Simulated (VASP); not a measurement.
Here is the system:

```
Bi
1.0
    3.79331    -2.17337    -0.06193
    3.79331     2.17337    -0.06193
    2.60641     0.00000     3.51044
Bi
2
Direct
  0.24401   0.24401   0.24401
  0.75599   0.75599   0.75599
```

These are PBEsol GGA, VASP's PBE PAW potentials (set 64) (plane waves; VASP 6.6.1) values and carry that method's errors. Numerical set-up: 500 eV cut-off, 10×10×10 Γ-centred mesh, first-order Methfessel-Paxton smearing of 0.10 eV, potentials Bi_d.

Energy and stress use the plane-wave basis of the starting cell.

The ions, cell shape and volume at an external pressure of 20.0 GPa are relaxed. Predict the relaxed structure.

```
Bi
1.0
    3.66140    -2.11360    -0.06940
    3.66140     2.11360    -0.06940
    2.50714     0.00000     3.40473
Bi
2
Cartesian
  2.44859   0.00000   0.81353
  7.38136   0.00000   2.45241
```
The run kept the space group R-3m (166), but within 0.03 Å the relaxed structure is simple cubic: the pressure has all but removed the A7 distortion.

How do energy and volume change from the first to the last step?

The energy (σ→0) changes by +230.1 meV/atom and the volume by -8.8 %, in 10 ionic steps. The starting cell was already compressed, to about 10 GPa, so this isn't the whole change from zero pressure.

The compound is Bi in the a7 structure. This run relaxes it under an external pressure of 20 GPa, without spin–orbit coupling. Real bismuth is body-centred cubic at this pressure, so the result is a hypothetical phase reached from the A7 start. Symmetry was kept, so distortions that lower it aren't found.
